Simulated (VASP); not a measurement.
Level of theory: r2SCAN meta-GGA, VASP's PBE PAW potentials (set 64) (plane waves; VASP).

A VASP calculation is set up with these files.

### INCAR
```
SYSTEM  =  Fe2Si
PREC  =  Accurate; ENCUT  =  400; LREAL  =  F
LASPH  =  T
EDIFF  =  1E-6; NELM  =  100; ALGO  =  Normal
LMAXMIX  =  4; LMIXTAU  =  T
ISMEAR  =  0; SIGMA  =  0.05
METAGGA  =  R2SCAN
ISPIN  =  2
ISIF  =  2
LWAVE  =  F; LCHARG  =  F; LORBIT  =  11
```

### KPOINTS
```
Automatic mesh
0
Gamma
10 10 8
0 0 0
```

POSCAR:
```
Fe2Si
3.9036760
  0.9999999594   0.0000000000   0.0000000000
 -0.4999999797   0.8660253395   0.0000000000
  0.0000000000   0.0000000000   1.2343537593
Fe Si
4 2
Cart
 -0.0000005000   0.5773505150   0.8380606242
  0.5000004797   0.2886748245   0.3962931351
  0.0000000000   0.0000000000   0.6171768797
  0.0000000000   0.0000000000   0.0000000000
  0.5000004797   0.2886748245   1.0106492323
 -0.0000005000   0.5773505150   0.2237045270
```

POTCAR, in this order: Fe Si (PBE.64 set). Program: vasp_std. The INCAR's line for the spin-polarised start is left out here.

The run wrote:

**OUTCAR**
```
 ion  position               nearest neighbor table
   1  0.333  0.667  0.679-   5 2.35   5 2.35   5 2.35   6 2.40   3 2.41   3 2.41   3 2.41   6 2.42
                             4 2.73   4 2.73   4 2.73   2 2.84   2 2.84   2 2.84
   2  0.667  0.333  0.321-   6 2.35   6 2.35   6 2.35   5 2.40   3 2.41   3 2.41   3 2.41   5 2.42
                             4 2.73   4 2.73   4 2.73   1 2.84   1 2.84   1 2.84
   3  0.000  0.000  0.500-   4 2.41   4 2.41   1 2.41   2 2.41   1 2.41   2 2.41   2 2.41   1 2.41
                             6 2.73   5 2.73   5 2.73   6 2.73   5 2.73   6 2.73
   4  0.000  0.000  0.000-   3 2.41   3 2.41   6 2.42   5 2.42   6 2.42   5 2.42   5 2.42   6 2.42
                             1 2.73   2 2.73   1 2.73   2 2.73   1 2.73   2 2.73
   5  0.667  0.333  0.819-   1 2.35   1 2.35   1 2.35   2 2.40   4 2.42   4 2.42   4 2.42   2 2.42
                             3 2.73   3 2.73   3 2.73   6 2.85   6 2.85   6 2.85
   6  0.333  0.667  0.181-   2 2.35   2 2.35   2 2.35   1 2.40   4 2.42   4 2.42   4 2.42   1 2.42
                             3 2.73   3 2.73   3 2.73   5 2.85   5 2.85   5 2.85
  LATTYP: Found a hexagonal cell.
 ALAT       =     3.9036758415
 C/A-ratio  =     1.2343538094
 Subroutine PRICEL returns:
 Original cell was already a primitive cell.
 Subroutine GETGRP returns: Found 12 space group operations
The static configuration has the point symmetry D_3d.
The dynamic configuration has the point symmetry D_3d.
 Subroutine GETGRP returns: Found  6 space group operations
The overall configuration has the point symmetry C_3v.
 Subroutine INISYM returns: Found  6 space group operations
 Subroutine IBZKPT returns following result:
 Found     94 irreducible k-points:

 Following reciprocal coordinates:
            Coordinates               Weight
  0.000000  0.000000  0.000000      1.000000
  0.100000  0.000000  0.000000      6.000000
  0.200000  0.000000  0.000000      6.000000
  0.300000  0.000000  0.000000      6.000000
  0.400000  0.000000  0.000000      6.000000
  0.500000  0.000000  0.000000      3.000000
  0.100000  0.100000  0.000000      6.000000
  0.200000  0.100000  0.000000     12.000000
  0.300000  0.100000  0.000000     12.000000
  0.400000  0.100000  0.000000     12.000000
  0.200000  0.200000  0.000000      6.000000
...
```

OSZICAR:
```
       N       E                     dE             d eps       ncg     rms          rms(c)
DAV:   1     0.244200913061E+03    0.24420E+03   -0.15201E+04  9416   0.162E+03
DAV:   2    -0.606559164460E+02   -0.30486E+03   -0.29826E+03  9400   0.398E+02
DAV:   3    -0.858976024187E+02   -0.25242E+02   -0.24115E+02 13447   0.132E+02
DAV:   4    -0.873040837005E+02   -0.14065E+01   -0.13738E+01 13809   0.332E+01
DAV:   5    -0.873389167190E+02   -0.34833E-01   -0.34468E-01 14739   0.449E+00    0.326E+01
DAV:   6    -0.812698902816E+02    0.60690E+01   -0.16945E+02 13988   0.173E+02    0.290E+01
DAV:   7    -0.803893939146E+02    0.88050E+00   -0.77147E+01 15841   0.151E+02    0.276E+01
DAV:   8    -0.760881903784E+02    0.43012E+01   -0.28467E+01 15983   0.108E+02    0.983E+00
DAV:   9    -0.766391237914E+02   -0.55093E+00   -0.74440E+00 16218   0.490E+01    0.995E+00
DAV:  10    -0.763771784532E+02    0.26195E+00   -0.55763E+00 15839   0.381E+01    0.703E+00
DAV:  11    -0.762227301606E+02    0.15445E+00   -0.28325E+00 15951   0.256E+01    0.422E+00
DAV:  12    -0.761331731306E+02    0.89557E-01   -0.43552E-01 16992   0.154E+01    0.136E+00
DAV:  13    -0.761545981527E+02   -0.21425E-01   -0.14248E-01 15141   0.492E+00    0.867E-01
DAV:  14    -0.761687110730E+02   -0.14113E-01   -0.56778E-02 16319   0.300E+00    0.662E-01
DAV:  15    -0.761835647540E+02   -0.14854E-01   -0.88270E-02 16558   0.387E+00    0.532E-01
DAV:  16    -0.761902338920E+02   -0.66691E-02   -0.33227E-02 16450   0.237E+00    0.404E-01
DAV:  17    -0.761953959950E+02   -0.51621E-02   -0.63134E-02 17148   0.354E+00    0.231E-01
DAV:  18    -0.761964233929E+02   -0.10274E-02   -0.73370E-03 15346   0.103E+00    0.103E-01
DAV:  19    -0.761966689234E+02   -0.24553E-03   -0.19300E-03 16635   0.554E-01    0.450E-02
DAV:  20    -0.761967043581E+02   -0.35435E-04   -0.36294E-04 15954   0.211E-01    0.295E-02
DAV:  21    -0.761967071162E+02   -0.27581E-05   -0.78284E-05 14675   0.142E-01    0.137E-02
DAV:  22    -0.761967099568E+02   -0.28406E-05   -0.24557E-05 16548   0.733E-02    0.707E-03
DAV:  23    -0.761967101970E+02   -0.24013E-06   -0.98106E-06 12443   0.424E-02
   1 F= -.76196710E+02 E0= -.76195509E+02  d E =-.240251E-02  mag=     4.0068
```

File OUTCAR:
```
------------------------ aborting loop because EDIFF is reached ----------------------------------------
  FORCE on cell =-STRESS in cart. coord.  units (eV):
  Direction    XX          YY          ZZ          XY          YZ          ZX
  --------------------------------------------------------------------------------------
  Total       -0.0401509     -0.0401509      0.0751041     -0.0000000      0.0000000      0.0000000
  in kB       -1.0116124     -1.0116124      1.8922694     -0.0000000      0.0000000      0.0000000
  external PRESSURE =      -0.0436518 kB  Pullay stress =       0.0000000 kB
  volume of cell :       63.59
      direct lattice vectors                 reciprocal lattice vectors
     3.903675842  0.000000000  0.000000000     0.256168811  0.147899137  0.000000000
    -1.951837921  3.380682333  0.000000000     0.000000000  0.295798274  0.000000000
     0.000000000  0.000000000  4.818517146     0.000000000  0.000000000  0.207532726
 POSITION                                       TOTAL-FORCE (eV/Angst)
 -----------------------------------------------------------------------------------
     -0.00000      2.25379      3.27152         0.000000     -0.000000      0.006406
      1.95184      1.12689      1.54700        -0.000000      0.000000     -0.006314
      0.00000      0.00000      2.40926         0.000000     -0.000000     -0.000194
      0.00000      0.00000      0.00000         0.000000     -0.000000      0.000093
      1.95184      1.12689      3.94525        -0.000000     -0.000000     -0.011525
     -0.00000      2.25379      0.87327         0.000000     -0.000000      0.011534
 -----------------------------------------------------------------------------------
    total drift:                                0.000000     -0.000000     -0.000069
  FREE ENERGIE OF THE ION-ELECTRON SYSTEM (eV)
  ---------------------------------------------------
  free  energy   TOTEN  =       -76.1967101970 eV

  energy  without entropy=      -76.1943076822  energy(sigma->0) =      -76.19550894

 total charge

# of ion       s       p       d       tot
------------------------------------------
    1        0.468   0.654   6.546   7.668
    2        0.468   0.654   6.546   7.668
    3        0.489   0.652   6.205   7.346
    4        0.451   0.650   6.522   7.623
    5        0.700   0.918   0.000   1.619
    6        0.700   0.918   0.000   1.619
--------------------------------------------------
tot          3.277   4.445  25.820  33.543

 magnetization (x)

# of ion       s       p       d       tot
------------------------------------------
    1        0.004  -0.009   1.100   1.095
    2        0.005  -0.009   1.100   1.096
    3        0.018  -0.003   2.758   2.773
    4       -0.031  -0.077  -0.689  -0.797
    5        0.002  -0.024   0.000  -0.022
    6        0.002  -0.024   0.000  -0.022
--------------------------------------------------
tot          0.001  -0.145   4.269   4.124
```
(Selected blocks of OUTCAR.)

File OUTCAR:
```
 val. band max:        9.2230789300   @ k =   0.4000   0.2000   0.0000

 cond. band min:       9.2303780031   @ k =  -0.2000   0.5000   0.1250


 Fermi energy:         9.2252850172

 spin component 1

 k-point     1 :       0.0000    0.0000    0.0000
  band No.  band energies     occupation
      1      -4.0787      1.00000
      2       1.2080      1.00000
      3       2.5169      1.00000
      4       3.3738      1.00000
      5       3.3738      1.00000
      6       4.6972      1.00000
      7       4.8554      1.00000
      8       4.8554      1.00000
      9       5.1337      1.00000
     10       5.1338      1.00000
     11       5.4148      1.00000
     12       5.4148      1.00000
     13       7.3156      1.00000
     14       7.3156      1.00000
     15       7.4905      1.00000
     16       7.4905      1.00000
     17       7.8006      1.00000
     18       8.0142      1.00000
     19       8.5532      1.00000
     20       8.5532      1.00000
     21       9.5622      0.00000
     22       9.5622      0.00000
     23      10.2049      0.00000
     24      11.9637      0.00000
     25      12.2469      0.00000

 k-point     2 :       0.1000    0.0000    0.0000
  band No.  band energies     occupation
      1      -3.9436      1.00000
      2       1.1349      1.00000
      3       2.6232      1.00000
      4       3.4380      1.00000
      5       3.4800      1.00000
      6       4.5419      1.00000
      7       4.8360      1.00000
      8       4.8484      1.00000
      9       4.9839      1.00000
     10       5.1266      1.00000
     11       5.4080      1.00000
     12       5.5238      1.00000
     13       7.2455      1.00000
     14       7.2640      1.00000
     15       7.4780      1.00000
     16       7.4824      1.00000
     17       7.8140      1.00000
     18       7.9959      1.00000
     19       8.4742      1.00000
     20       8.4844      1.00000
     21       9.5580      0.00000
...
```

The run started from moments of 1.1, -1.1, 2.8 and -0.8 μB on Fe atoms 1 to 4 and zero on Si. It didn't keep this order: Fe atom 2 turned up, which leaves a ferrimagnetic state with only Fe atom 4 down. Whether another magnetic order lies lower isn't shown here.

The structure comes from a computed database's Fe2Si entry (P-3m1); how it stands against other phases isn't given here. It was relaxed first.
